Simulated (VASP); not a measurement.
Output of a VASP run:

OSZICAR:
```
       N       E                     dE             d eps       ncg     rms          rms(c)
DAV:   1     0.527896094241E+03    0.52790E+03   -0.16926E+04  2408   0.160E+03
DAV:   2     0.477942469688E+02   -0.48010E+03   -0.47462E+03  2432   0.549E+02
DAV:   3    -0.153744410307E+02   -0.63169E+02   -0.61995E+02  2928   0.235E+02
DAV:   4    -0.184496352046E+02   -0.30752E+01   -0.30245E+01  3316   0.538E+01
DAV:   5    -0.185932335279E+02   -0.14360E+00   -0.14165E+00  3872   0.121E+01    0.901E+00
DAV:   6    -0.173079092434E+02    0.12853E+01   -0.53404E+00  3192   0.170E+01    0.315E+00
DAV:   7    -0.172292497676E+02    0.78659E-01   -0.42301E-01  3252   0.623E+00    0.189E+00
DAV:   8    -0.171983166448E+02    0.30933E-01   -0.10456E-01  3004   0.304E+00    0.589E-01
DAV:   9    -0.171966486005E+02    0.16680E-02   -0.15186E-02  3180   0.159E+00    0.390E-01
DAV:  10    -0.171966701567E+02   -0.21556E-04   -0.19537E-03  4272   0.402E-01    0.222E-01
DAV:  11    -0.171966053298E+02    0.64827E-04   -0.88908E-04  3612   0.211E-01    0.625E-02
DAV:  12    -0.171965686643E+02    0.36666E-04   -0.23366E-04  3200   0.130E-01    0.239E-02
DAV:  13    -0.171965680720E+02    0.59237E-06   -0.10187E-05  2932   0.262E-02    0.181E-02
DAV:  14    -0.171965677009E+02    0.37103E-06   -0.55006E-07  1836   0.769E-03
   1 F= -.17196568E+02 E0= -.17170667E+02  d E =-.518010E-01  mag=    -0.0000     0.0000     0.0000
```

File OUTCAR:
```
------------------------ aborting loop because EDIFF is reached ----------------------------------------
  FORCE on cell =-STRESS in cart. coord.  units (eV):
  Direction    XX          YY          ZZ          XY          YZ          ZX
  --------------------------------------------------------------------------------------
  Total       -1.3141229     -1.3141229     -1.3141229     -0.0000000      0.0000000      0.0000000
  in kB      -23.1716789    -23.1716789    -23.1716789     -0.0000000      0.0000000      0.0000000
  external PRESSURE =     -23.1716789 kB  Pullay stress =       0.0000000 kB
  volume of cell :       90.86
      direct lattice vectors                 reciprocal lattice vectors
     4.495690000  0.000000000  0.000000000     0.222435266  0.000000000  0.000000000
     0.000000000  4.495690000  0.000000000     0.000000000  0.222435266  0.000000000
     0.000000000  0.000000000  4.495690000     0.000000000  0.000000000  0.222435266
 POSITION                                       TOTAL-FORCE (eV/Angst)
 -----------------------------------------------------------------------------------
      0.00000      0.00000      0.00000         0.000000      0.000000      0.000000
      0.00000      2.24784      2.24784         0.000000      0.000000      0.000000
      2.24784      0.00000      2.24784         0.000000      0.000000      0.000000
      2.24784      2.24784      0.00000         0.000000      0.000000      0.000000
 -----------------------------------------------------------------------------------
    total drift:                                0.000000      0.000000      0.000000
  FREE ENERGIE OF THE ION-ELECTRON SYSTEM (eV)
  ---------------------------------------------------
  free  energy   TOTEN  =       -17.1965677009 eV

  energy  without entropy=      -17.1447666597  energy(sigma->0) =      -17.17066718

 total charge

# of ion       s       p       d       tot
------------------------------------------
    1        2.163   6.080   1.109   9.352
    2        0.914   0.694   9.844  11.452
    3        0.914   0.694   9.844  11.452
    4        0.914   0.694   9.844  11.452
--------------------------------------------------
tot          4.906   8.161  30.640  43.707

 magnetization (x)

# of ion       s       p       d       tot
------------------------------------------
    1       -0.000  -0.000   0.000   0.000
    2       -0.000   0.000   0.000  -0.000
    3        0.000   0.000  -0.000   0.000
    4        0.000  -0.000   0.000   0.000
--------------------------------------------------
tot          0.000  -0.000   0.000   0.000

 magnetization (y)

# of ion       s       p       d       tot
------------------------------------------
    1        0.000  -0.000   0.000   0.000
    2       -0.000  -0.000   0.000  -0.000
    3        0.000  -0.000   0.000  -0.000
    4        0.000   0.000  -0.000   0.000
--------------------------------------------------
tot         -0.000  -0.000   0.000   0.000

 magnetization (z)

# of ion       s       p       d       tot
------------------------------------------
    1        0.000  -0.000   0.000   0.000
    2        0.000  -0.000   0.000   0.000
    3        0.000  -0.000   0.000  -0.000
    4       -0.000  -0.000   0.000  -0.000
--------------------------------------------------
tot          0.000  -0.000   0.000   0.000

...
```
(Selected blocks of OUTCAR.)

POSCAR:
```
ScIn3
1
    4.4956900000     0.0000000000     0.0000000000
    0.0000000000     4.4956900000     0.0000000000
    0.0000000000     0.0000000000     4.4956900000
Sc In
1 3
Direct
  0.0000000000   0.0000000000   0.0000000000
  0.0000000000   0.5000000000   0.5000000000
  0.5000000000   0.0000000000   0.5000000000
  0.5000000000   0.5000000000   0.0000000000
```

Problem. Reconstruct the remaining input files.

Solution. One answer among several that fit: the input of the run itself, PBEsol GGA with spin-orbit coupling, plane waves, VASP's PBE PAW potentials (set 64).

**KPOINTS**
```
Automatic mesh
0
Gamma
6 6 6
0 0 0
```

### INCAR
```
SYSTEM = ScIn3
PREC = Accurate
ENCUT = 300
EDIFF = 1E-6
NELM = 100
ALGO = Normal
LREAL = .FALSE.
LASPH = .TRUE.
ISMEAR = -1
SIGMA = 0.1
GGA = PS
LMAXMIX = 4
LWAVE = .FALSE.
LCHARG = .FALSE.
ISIF = 2
LSORBIT = .TRUE.
LNONCOLLINEAR = .TRUE.
MAGMOM = 0.0 0.0 0.0 0.0 0.0 0.0 0.0 0.0 0.0 0.0 0.0 0.0
GGA_COMPAT = .FALSE.
LORBIT = 11
```

POTCAR, in this order: Sc_sv In_d (PBE.64 set). Program: vasp_ncl.

At this cut-off the stress carries a Pulay error, which pulls relaxed volumes low.

The structure comes from a computed database's ScIn3 entry (Pm-3m); how it stands against other phases isn't given here. The cell was not relaxed at this level. The run is one of a series of settings (GGA_COMPAT = .FALSE., LNONCOLLINEAR = .TRUE., LSORBIT = .TRUE., MAGMOM = 0.0 0.0 0.0 0.0 0.0 0.0 0.0 0.0 0.0 0.0 0.0 0.0, program vasp_ncl against the base run), some of them coarse on purpose.
